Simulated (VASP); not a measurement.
# Mn3Sn2Cl (P6/mmm) in VASP: further runs

Aim: see how the results for Mn3Sn2Cl move with the level of theory and the settings. Levels: PBE, PBEsol. Tasks: relaxation of cell and atoms.

Everything below comes from runs of VASP 6.6.1. Logs are shortened: lines on timing, memory, paths and dates and some standing lists are left out, and cuts for length are marked.

**1. Starting point**

It takes space group P6/mmm (No. 191, hexagonal). The conventional cell has a = 6.165 Å, b = 6.165 Å, c = 3.505 Å, α = 90.00°, β = 90.00°, γ = 120.00°. Mn (site symmetry mmm) is surrounded by 4 Sn at 2.50 Å. Sn (site symmetry -6m2) has 6 Mn at 2.50 Å as nearest neighbours. Cl (site symmetry 6/mmm) is surrounded by 2 Cl at 3.51 Å and 12 Mn at 3.55 Å and 6 Sn at 3.56 Å.

The cell was built by a generator and needn't be a form met in nature.

**2. Relaxation of cell and atoms, PBE, collinear spin, ferromagnetic start**

File INCAR:

```
PREC = Accurate
ENCUT = 600
EDIFF = 1E-7
ISMEAR = 0
SIGMA = 0.05
LREAL = F
LASPH = T
NELM = 120
ALGO = Normal
ISIF = 3
LWAVE = F
LCHARG = F
ISPIN = 2
MAGMOM = 4 4 4 0 0 0
LORBIT = 11
LMAXMIX = 4
GGA = PE
IBRION = 2
NSW = 60
EDIFFG = -0.01
```

File KPOINTS:

```
regular mesh
0
Gamma
  4 4 6
```

File POSCAR:

```
Mn3Sn2Cl
1.0
    6.1651726200      0.0000000000      0.0000000000
   -3.0825863100      5.3391961100      0.0000000000
    0.0000000000      0.0000000000      3.5053764800
Mn Sn Cl
3 2 1
Direct
    0.5000000000      0.0000000000      0.5000000000
    0.5000000000      0.5000000000      0.5000000000
    0.0000000000      0.5000000000      0.5000000000
    0.3333333300      0.6666666700      0.0000000000
    0.6666666700      0.3333333300      0.0000000000
    0.0000000000      0.0000000000      0.0000000000
```

Potentials or basis: VASP PAW PBE potentials, release 64 (Mn_pv, Sn_d, Cl).

The run is started by

```
$ cat potpaw_PBE.64/Mn_pv/POTCAR potpaw_PBE.64/Sn_d/POTCAR potpaw_PBE.64/Cl/POTCAR > POTCAR
$ mpirun -np 1 vasp_std > vasp.out
```

OUTCAR:

```text
PREC = Accurate
   ENCUT = 600
   EDIFF = 1E-7
   ISMEAR = 0
   LREAL = F
   LASPH = T
   NELM = 120
   ISIF = 3
   ISPIN = 2
   LORBIT = 11
   GGA = PE
   IBRION = 2
   NSW = 60
   EDIFFG = -0.01

 ion  position               nearest neighbor table
   1  0.500  0.000  0.500-   4 2.50   5 2.50   4 2.50   5 2.50   2 3.08   3 3.08   2 3.08   3 3.08

   2  0.500  0.500  0.500-   4 2.50   5 2.50   4 2.50   5 2.50   3 3.08   3 3.08   1 3.08   1 3.08

   3  0.000  0.500  0.500-   4 2.50   5 2.50   4 2.50   5 2.50   2 3.08   2 3.08   1 3.08   1 3.08

   4  0.333  0.667  0.000-   3 2.50   3 2.50   1 2.50   1 2.50   2 2.50   2 2.50   5 3.56   5 3.56
                             5 3.56
   5  0.667  0.333  0.000-   3 2.50   3 2.50   1 2.50   1 2.50   2 2.50   2 2.50   4 3.56   4 3.56
                             4 3.56
   6  0.000  0.000  0.000-

  LATTYP: Found a hexagonal cell.
 ALAT       =     6.1651726200
 C/A-ratio  =     0.5685771828

  Lattice vectors:

 A1 = (   6.1651726200,   0.0000000000,   0.0000000000)
 A2 = (  -3.0825863100,   5.3391961100,   0.0000000000)
 A3 = (   0.0000000000,   0.0000000000,   3.5053764800)

Analysis of symmetry for initial positions (statically):
=====================================================================
 Subroutine PRICEL returns:
 Original cell was already a primitive cell.

 Routine SETGRP: Setting up the symmetry group for a
 hexagonal supercell.

 Subroutine GETGRP returns: Found 24 space group operations
 (whereof 24 operations were pure point group operations)
 out of a pool of 24 trial point group operations.

The static configuration has the point symmetry D_6h.

Analysis of symmetry for dynamics (positions and initial velocities):
=====================================================================
 Subroutine PRICEL returns:
 Original cell was already a primitive cell.

 Routine SETGRP: Setting up the symmetry group for a
 hexagonal supercell.

 Subroutine GETGRP returns: Found 24 space group operations
 (whereof 24 operations were pure point group operations)
 out of a pool of 24 trial point group operations.

The dynamic configuration has the point symmetry D_6h.

Analysis of structural, dynamic, and magnetic symmetry:
=====================================================================
 Subroutine PRICEL returns:
 Original cell was already a primitive cell.

 Routine SETGRP: Setting up the symmetry group for a
 hexagonal supercell.

 Subroutine GETGRP returns: Found 24 space group operations
 (whereof 24 operations were pure point group operations)
 out of a pool of 24 trial point group operations.

The overall configuration has the point symmetry D_6h.

 Subroutine INISYM returns: Found 24 space group operations
 (whereof 24 operations are pure point group operations),
 and found     1 'primitive' translations

----------------------------------------------------------------------------------------

                                     Primitive cell

  volume of cell :     115.3867

  direct lattice vectors                    reciprocal lattice vectors
     6.165172620  0.000000000  0.000000000     0.162201460  0.093647057  0.000000000
    -3.082586310  5.339196110  0.000000000     0.000000000  0.187294113  0.000000000
     0.000000000  0.000000000  3.505376480     0.000000000  0.000000000  0.285276063

  length of vectors
     6.165172620  6.165172622  3.505376480     0.187294113  0.187294113  0.285276063

  position of ions in fractional coordinates (direct lattice)
     0.500000000  0.000000000  0.500000000
     0.500000000  0.500000000  0.500000000
     0.000000000  0.500000000  0.500000000
     0.333333330  0.666666670  0.000000000
     0.666666670  0.333333330  0.000000000
     0.000000000  0.000000000  0.000000000

  ion indices of the primitive-cell ions
   primitive index   ion index
                 1           1
                 2           2
                 3           3
                 4           4
                 5           5
                 6           6

----------------------------------------------------------------------------------------

 KPOINTS: regular mesh

Automatic generation of k-mesh.
 Grid dimensions read from file:
 generate k-points for:    4    4    6

 Generating k-lattice:

  Cartesian coordinates                     Fractional coordinates (reciprocal lattice)
     0.040550365  0.023411764  0.000000000     0.250000000  0.000000000  0.000000000
     0.000000000  0.046823528  0.000000000     0.000000000  0.250000000  0.000000000
     0.000000000  0.000000000  0.047546010     0.000000000  0.000000000  0.166666667

  Length of vectors
     0.046823528  0.046823528  0.047546010

  Shift w.r.t. Gamma in fractional coordinates (k-lattice)
     0.000000000  0.000000000  0.000000000

 Subroutine IBZKPT returns following result:
 ===========================================

 Found     16 irreducible k-points:

 Following reciprocal coordinates:
            Coordinates               Weight
  0.000000  0.000000  0.000000      1.000000
  0.250000  0.000000  0.000000      6.000000
  0.500000  0.000000  0.000000      3.000000
  0.250000  0.250000  0.000000      6.000000
  0.000000  0.000000  0.166667      2.000000
  0.250000  0.000000  0.166667     12.000000
[... 8 lines left out ...]
  0.500000  0.000000  0.500000      3.000000
  0.250000  0.250000  0.500000      6.000000
   k-points           NKPTS =     16   k-points in BZ     NKDIM =     16   number of bands    NBANDS=     50
   number of dos      NEDOS =    301   number of ions     NIONS =      6
   total plane-waves  NPLWV =  70000
   dimension x,y,z NGX =    50 NGY =   50 NGZ =   28
   dimension x,y,z NGXF=   100 NGYF=  100 NGZF=   56
   ions per type =               3   2   1
   NGX,Y,Z   is equivalent  to a cutoff of  13.48, 13.48, 13.28 a.u.
   NGXF,Y,Z  is equivalent  to a cutoff of  26.97, 26.97, 26.56 a.u.
 SYSTEM =  unknown system
   PREC   = accura    normal or accurate (medium, high low for compatibility)
   ISTART =      0    job   : 0-new  1-cont  2-samecut
   ICHARG =      2    charge: 1-file 2-atom 10-const
   ISPIN  =      2    spin polarized calculation?
   LNONCOLLINEAR =      F non collinear calculations
   LSORBIT =      F    spin-orbit coupling
   LASPH  =      T    aspherical Exc in radial PAW
   ENCUT  =  600.0 eV  44.10 Ry    6.64 a.u.  12.31 12.31  7.00*2*pi/ulx,y,z
   NELM   =    120;   NELMIN=  2; NELMDL= -5     # of ELM steps
   EDIFF  = 0.1E-06   stopping-criterion for ELM
   LREAL  =      F    real-space projection
   EDIFFG = -.1E-01   stopping-criterion for IOM
   NSW    =     60    number of steps for IOM
   IBRION =      2    ionic relax: 0-MD 1-quasi-New 2-CG
   NFREE  =      1    steps in history (QN), initial steepest desc. (CG)
   ISIF   =      3    stress and relaxation
   ISYM   =      2    0-nonsym 1-usesym 2-fastsym
   POTIM  = 0.5000    time-step for ionic-motion
   TEBEG  =    0.0;   TEEND  =   0.0 temperature during run
   PSTRESS=    0.0 pullay stress
   NELECT =      74.0000    total number of electrons
   NUPDOWN=      -1.0000    fix difference up-down
   EMIN   =  10.00;   EMAX   =-10.00  energy-range for DOS
   EFERMI =   0.00;   METHOD = LEGACY
   ISMEAR =     0;   SIGMA  =   0.05  broadening in eV -4-tet -1-fermi 0-gaus
   EFERMI_NEDOS =   21; number of points for ismear=-14 and -15
   IALGO  =     38    algorithm
   IMIX   =      4    mixing-type and parameters
     AMIX     =   0.40;   BMIX     =  1.00
     AMIX_MAG =   1.60;   BMIX_MAG =  1.00
  volume/ion in A,a.u.               =      19.23       129.78
  Fermi-wavevector in a.u.,A,eV,Ry     =   1.411779  2.667876 27.118055  1.993121
  Thomas-Fermi vector in A             =   2.533596
   LORBIT       =     11    0 simple, 1 ext, 2 COOP (PROOUT), +10 PAW based schemes
   GGA     = PE    functional components
   LHFCALC =     F    Hartree Fock is set to
   AEXX    =    0.0000 exact exchange contribution
   IVDW    =     0    specifies the selected vdW correction
   LEPSILON=     F    determine dielectric tensor
   LRPA    =     F    only Hartree local field effects (RPA)
 conjugate gradient relaxation of ions
 spin polarized calculation
 Gauss-broadening in eV      SIGMA  =   0.05
  energy-cutoff  :      600.00
  volume of cell :      115.39
 maximum number of plane-waves:      3878
 NGX is ok and might be reduce to    50
   NGX = 25   NGY = 25   NGZ = 15

--------------------------------------- Ionic step        1  -------------------------------------------

 number of electron      74.0000006 magnetization       9.9385573

 number of electron      74.0000007 magnetization      10.3550909

 Free energy of the ion-electron system (eV)
  ---------------------------------------------------
  ext. energy  EPLUGINS =         0.00000000
  ---------------------------------------------------
  free energy    TOTEN  =       -32.81301144 eV

  energy without entropy =      -32.80790630  energy(sigma->0) =      -32.81045887

------------------------ aborting loop because EDIFF is reached ----------------------------------------

  FORCE on cell =-STRESS in cart. coord.  units (eV):
  Direction    XX          YY          ZZ          XY          YZ          ZX
  --------------------------------------------------------------------------------------
  -------------------------------------------------------------------------------------
  Total        8.9399079      8.9399079     19.5944182     -0.0000000      0.0000000      0.0000000
  in kB      124.1331696    124.1331697    272.0740827     -0.0000000      0.0000000      0.0000000
  external PRESSURE =     173.4468073 kB  Pullay stress =       0.0000000 kB
[... 3463 lines left out ...]
     48       9.0658      0.00000
     49       9.6582      0.00000
 [bands above 49 left out]

[... ionic steps 4 to 18 ...]

--------------------------------------- Ionic step       19  -------------------------------------------

 number of electron      73.9999947 magnetization      -0.0004754

------------------------ aborting loop because EDIFF is reached ----------------------------------------

  FORCE on cell =-STRESS in cart. coord.  units (eV):
  Direction    XX          YY          ZZ          XY          YZ          ZX
  --------------------------------------------------------------------------------------
  -------------------------------------------------------------------------------------
  Total       -0.2819503     -0.2819503     -0.1131383     -0.0000000     -0.0000000      0.0000000
  in kB       -4.2448223     -4.2448223     -1.7033215     -0.0000000     -0.0000000      0.0000000
  external PRESSURE =      -3.3976554 kB  Pullay stress =       0.0000000 kB
[... 67 lines left out ...]
--------------------------------------- Ionic step       21  -------------------------------------------

 number of electron      73.9999945 magnetization      -0.0007363

 number of electron      73.9999945 magnetization       0.0001012

 Free energy of the ion-electron system (eV)
  ---------------------------------------------------
  ext. energy  EPLUGINS =         0.00000000
  ---------------------------------------------------
  free energy    TOTEN  =       -31.87051174 eV

  energy without entropy =      -31.86204333  energy(sigma->0) =      -31.86627753

 E-fermi :   8.1398     XC(G=0): -11.4012

 val. band max:        8.1303950786   @ k =   0.5000   0.0000   0.5000
 cond. band min:       8.1764356971   @ k =   0.2500   0.0000   0.3333
 fundamental gap:      0.0460406184
 Fermi energy:         8.1398013205

 spin component 1

 k-point     1 :       0.0000    0.0000    0.0000
  band No.  band energies     occupation
      1     -40.0169      1.00000
      2     -39.7661      1.00000
      3     -39.7661      1.00000
      4     -39.6044      1.00000
      5     -39.5717      1.00000
      6     -39.5717      1.00000
[... 1690 lines left out ...]
  FREE ENERGIE OF THE ION-ELECTRON SYSTEM (eV)
  ---------------------------------------------------
  free  energy   TOTEN  =       -31.8705117402 eV

  energy  without entropy=      -31.8620433287  energy(sigma->0) =      -31.86627753

 reached required accuracy - stopping structural energy minimisation

 total charge

# of ion       s       p       d       tot
------------------------------------------
    1        0.322   6.210   5.144  11.676
    2        0.322   6.210   5.144  11.676
    3        0.322   6.210   5.144  11.676
    4        1.154   1.208  10.055  12.417
    5        1.154   1.208  10.055  12.417
    6        1.630   3.473   0.000   5.103
--------------------------------------------------
tot          4.903  24.521  35.541  64.965

 magnetization (x)

# of ion       s       p       d       tot
------------------------------------------
    1       -0.000   0.000   0.000   0.000
    2       -0.000   0.000   0.000   0.000
    3       -0.000   0.000   0.000   0.000
    4        0.000  -0.000   0.000  -0.000
    5        0.000  -0.000   0.000  -0.000
    6       -0.000   0.000   0.000  -0.000
--------------------------------------------------
tot         -0.000  -0.000   0.000   0.00
```

Wall time 1.5 h (1 thread of Intel Xeon Platinum 8488C (Sapphire Rapids), shared host); peak memory 0.43 GiB.

What came out:

```
Free energy                                           : -31.8705 eV
Relaxed volume                                        : 17.68 Å³/atom
Relaxed cell                                          : a = 5.185 Å, b = 5.185 Å, c = 4.555 Å, α = 90.00°, β = 90.00°, γ = 120.00°
Space group after relaxing (to 0.05 Å)                : P6/mmm (No. 191)
Energy gained by relaxing                             : -157.1 meV/atom
Ionic steps                                           : 21
Pressure after relaxing                               : 0.0 GPa
Band gap on the k mesh                                : none (metal or under the smearing width)
Net moment                                            : 0.00 μB per cell
Valence electrons inside the program's atomic spheres : Mn 11.68; Sn 12.42; Cl 5.10
```

Step by step:
| step | energy change (eV) | largest force (eV/Å) | pressure (GPa) | volume (Å³) |
| --- | --- | --- | --- | --- |
| 1 | 0.0000 | 0.0000 | 17.34 | 115.39 |
| 2 | -1.1875 | 0.0000 | -3.49 | 153.46 |
| 3 | -1.3355 | 0.0000 | -0.57 | 141.20 |
| 4 | -1.3771 | 0.0000 | -0.65 | 139.94 |
| 5 | -1.4828 | 0.0000 | -0.02 | 135.95 |
| 6 | -1.7231 | 0.0000 | -0.91 | 127.12 |
| 7 | 1.1670 | 0.0000 | -0.40 | 106.76 |
| 8 | 1.5847 | 0.0000 | -9.59 | 121.46 |
| 9 | 1.1182 | 0.0000 | -6.57 | 113.86 |
| 10 | 1.0835 | 0.0000 | -5.67 | 112.48 |
| 11 | 1.0621 | 0.0000 | -4.87 | 111.40 |
| 12 | 1.0474 | 0.0000 | -3.60 | 109.84 |
| 13 | 1.0470 | 0.0000 | -3.36 | 109.57 |
| 14 | 1.0330 | 0.0000 | -3.19 | 109.34 |
| 15 | 0.9965 | 0.0000 | -2.62 | 108.65 |
| 16 | 0.9505 | 0.0000 | -1.25 | 107.23 |
| 17 | 1.0000 | 0.0000 | 2.54 | 104.30 |
| 18 | 0.9432 | 0.0000 | -0.46 | 106.54 |
| 19 | 0.9430 | 0.0000 | -0.34 | 106.42 |
| 20 | 0.9427 | 0.0000 | -0.22 | 106.30 |
| 21 | 0.9425 | 0.0000 | -0.01 | 106.08 |

Final structure:
```cif
data_structure
_symmetry_space_group_name_H-M 'P 1'
_symmetry_Int_Tables_number 1
_cell_length_a 5.1854
_cell_length_b 5.1854
_cell_length_c 4.5553
_cell_angle_alpha 90.000
_cell_angle_beta 90.000
_cell_angle_gamma 120.000
_cell_volume 106.08
loop_
_atom_site_label
_atom_site_type_symbol
_atom_site_fract_x
_atom_site_fract_y
_atom_site_fract_z
_atom_site_occupancy
Mn1 Mn 0.50000 0.00000 0.50000 1
Mn2 Mn 0.50000 0.50000 0.50000 1
Mn3 Mn 0.00000 0.50000 0.50000 1
Sn1 Sn 0.33333 0.66667 0.00000 1
Sn2 Sn 0.66667 0.33333 0.00000 1
Cl1 Cl 0.00000 0.00000 0.00000 1
```

Caveat: the starting moments collapsed, and a magnetic state may lie lower; semilocal functionals often make such compounds metallic where correlation or magnetic order opens a gap, which also shifts bond lengths.

[end of part 1 of 2]
